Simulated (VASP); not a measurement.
Output of a VASP run:

### OSZICAR
```
       N       E                     dE             d eps       ncg     rms          rms(c)
DAV:   1     0.206514694377E+03    0.20651E+03   -0.15022E+04   576   0.219E+03
DAV:   2     0.168046033433E+02   -0.18971E+03   -0.18770E+03   580   0.429E+02
DAV:   3    -0.956407311101E+00   -0.17761E+02   -0.17596E+02   668   0.142E+02
DAV:   4    -0.149511967738E+01   -0.53871E+00   -0.53696E+00   654   0.261E+01
DAV:   5    -0.151660353203E+01   -0.21484E-01   -0.21483E-01   766   0.488E+00    0.317E+00
DAV:   6    -0.146067407157E+01    0.55929E-01   -0.37053E-02   696   0.272E+00    0.183E+00
DAV:   7    -0.143292900023E+01    0.27745E-01   -0.59616E-02   616   0.277E+00    0.176E-01
DAV:   8    -0.143454391888E+01   -0.16149E-02   -0.62256E-03   608   0.102E+00    0.634E-02
DAV:   9    -0.143496749119E+01   -0.42357E-03   -0.58262E-04   690   0.161E-01    0.174E-02
DAV:  10    -0.143498003072E+01   -0.12540E-04   -0.33431E-05   662   0.577E-02    0.593E-03
DAV:  11    -0.143498507755E+01   -0.50468E-05   -0.99032E-06   462   0.185E-02    0.184E-03
DAV:  12    -0.143498522219E+01   -0.14464E-06   -0.23560E-07   392   0.622E-03
   1 F= -.14349852E+01 E0= -.14347240E+01  d E =-.143499E+01
       N       E                     dE             d eps       ncg     rms          rms(c)
DAV:   1    -0.193875857562E+01   -0.50377E+00   -0.11549E+01   634   0.621E+01    0.371E+00
DAV:   2    -0.154277920105E+01    0.39598E+00   -0.68255E-01   728   0.145E+01    0.169E+00
DAV:   3    -0.144729404358E+01    0.95485E-01   -0.31052E-01   748   0.921E+00    0.231E-01
DAV:   4    -0.144271276817E+01    0.45813E-02   -0.14739E-02   710   0.165E+00    0.740E-02
DAV:   5    -0.144225924463E+01    0.45352E-03   -0.76573E-04   738   0.400E-01    0.315E-02
DAV:   6    -0.144220387214E+01    0.55372E-04   -0.11750E-04   590   0.141E-01    0.849E-03
DAV:   7    -0.144220302960E+01    0.84253E-06   -0.57913E-06   718   0.234E-02
   2 F= -.14422030E+01 E0= -.14419418E+01  d E =-.721781E-02
       N       E                     dE             d eps       ncg     rms          rms(c)
DAV:   1    -0.147795642550E+01   -0.35753E-01   -0.76123E-01   636   0.150E+01    0.993E-01
DAV:   2    -0.144988584707E+01    0.28071E-01   -0.51127E-02   722   0.394E+00    0.441E-01
DAV:   3    -0.144354511068E+01    0.63407E-02   -0.19533E-02   742   0.232E+00    0.645E-02
DAV:   4    -0.144323856972E+01    0.30654E-03   -0.79262E-04   618   0.366E-01    0.165E-02
DAV:   5    -0.144322056967E+01    0.18000E-04   -0.42251E-05   756   0.693E-02    0.791E-03
DAV:   6    -0.144321952195E+01    0.10477E-05   -0.54216E-06   498   0.311E-02    0.363E-03
DAV:   7    -0.144322007049E+01   -0.54854E-06   -0.48281E-07   364   0.604E-03
   3 F= -.14432201E+01 E0= -.14429589E+01  d E =-.823485E-02
```

### OUTCAR
```
------------------------ aborting loop because EDIFF is reached ----------------------------------------
  FORCE on cell =-STRESS in cart. coord.  units (eV):
  Direction    XX          YY          ZZ          XY          YZ          ZX
  --------------------------------------------------------------------------------------
  Total        0.0016271      0.0016271      0.0016271      0.0000000      0.0000000      0.0000000
  in kB        0.0370426      0.0370426      0.0370426      0.0000000      0.0000000      0.0000000
  external PRESSURE =       0.0370426 kB  Pullay stress =       0.0000000 kB
  volume of cell :       70.38
      direct lattice vectors                 reciprocal lattice vectors
    -0.000000000  3.276940593  3.276940593    -0.152581344  0.152581344  0.152581344
     3.276940593 -0.000000000  3.276940593     0.152581344 -0.152581344  0.152581344
     3.276940593  3.276940593  0.000000000     0.152581344  0.152581344 -0.152581344
 POSITION                                       TOTAL-FORCE (eV/Angst)
 -----------------------------------------------------------------------------------
      0.00000      0.00000      0.00000        -0.000000     -0.000000     -0.000000
      1.63847      1.63847      1.63847         0.000000      0.000000      0.000000
 -----------------------------------------------------------------------------------
    total drift:                                0.000000      0.000000      0.000000
  FREE ENERGIE OF THE ION-ELECTRON SYSTEM (eV)
  ---------------------------------------------------
  free  energy   TOTEN  =        -1.4432200705 eV

  energy  without entropy=       -1.4426976624  energy(sigma->0) =       -1.44295887

 reached required accuracy - stopping structural energy minimisation
```
(Selected blocks of OUTCAR.)

### POSCAR
```
Sn
1
    0.0000000000     3.2445000000     3.2445000000
    3.2445000000     0.0000000000     3.2445000000
    3.2445000000     3.2445000000     0.0000000000
Sn
2
Direct
  0.0000000000   0.0000000000   0.0000000000
  0.2500000000   0.2500000000   0.2500000000
```

Problem. Reconstruct the remaining input files.

Solution. This is not unique; one that fits is the input of the run itself, vdW-DF-cx, plane waves, VASP's PBE PAW potentials (set 64).

KPOINTS:
```
Automatic mesh
0
Gamma
6 6 6
0 0 0
```

INCAR:
```
LUSE_VDW  =  .True.
EDIFFG  =  -0.01   ! ionic stop
EDIFF  =  1E-6
SYSTEM  =  Sn
ISIF  =  3
ISMEAR  =  0
ENCUT  =  520
LWAVE  =  .False.
NSW  =  60
PREC  =  Accurate
LASPH  =  .True.   ! aspherical one-centre terms
AGGAC  =  0.0
GGA  =  CX
SIGMA  =  0.05
LMAXMIX  =  4   ! l cut-off of mixed one-centre charges
LCHARG  =  .False.
ALGO  =  Normal
NELM  =  100
LREAL  =  .False.
IBRION  =  2
```

POTCAR, in this order: Sn_d (PBE.64 set). Program: vasp_std.

Energy and stress use the plane-wave basis of the starting cell.

The compound is Sn in the diamond structure, grey tin, stable below 13 °C. This run relaxes it. Symmetry was kept, so distortions that lower it aren't found.
